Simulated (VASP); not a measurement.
Calculation: LDA (Ceperley-Alder, Perdew-Zunger), VASP's LDA PAW potentials (set 64) (plane waves; VASP 6.6.1).

Input for VASP

**INCAR**
```
PREC = Accurate
EDIFFG = -0.02
ENCUT = 400
LCHARG = .False.
ISMEAR = 0   # Gaussian
ISIF = 3   # ions, shape and volume
NELM = 100   # most electronic steps
LASPH = .True.   # aspherical one-centre terms
LREAL = .False.
IBRION = 2
ALGO = Normal
EDIFF = 1E-6
SIGMA = 0.05
LWAVE = .False.
SYSTEM = K2S
NSW = 60
```

POSCAR:
```
K2S
1
   -0.0000000000     3.6025419217     3.6025419217
    3.6025419217    -0.0000000000     3.6025419217
    3.6025419217     3.6025419217     0.0000000000
K S
2 1
Direct
  0.2500000000   0.2500000000   0.2500000000
  0.7500000000   0.7500000000   0.7500000000
  0.0000000000   0.0000000000   0.0000000000
```

**KPOINTS**
```
K-points
0
gamma
  5 5 5
0 0 0
```

POTCAR, in this order: K_sv S (LDA.64 set). Program: vasp_std.

Problem. What will the output report for the number of irreducible k-points (NKPTS), largest plane-wave count, number of space-group operations, FFT grid (NGX, NGY, NGZ)?

Solution. 
```yaml
number of irreducible k-points (NKPTS): 10
largest_plane_wave_count: 1714
number_of_space_group_operations: 48
FFT grid (NGX, NGY, NGZ): 36 × 36 × 36
```

The compound is K2S in the antifluorite structure. It was relaxed first, which changed the volume by -8 %. The start is the result of an earlier pass.
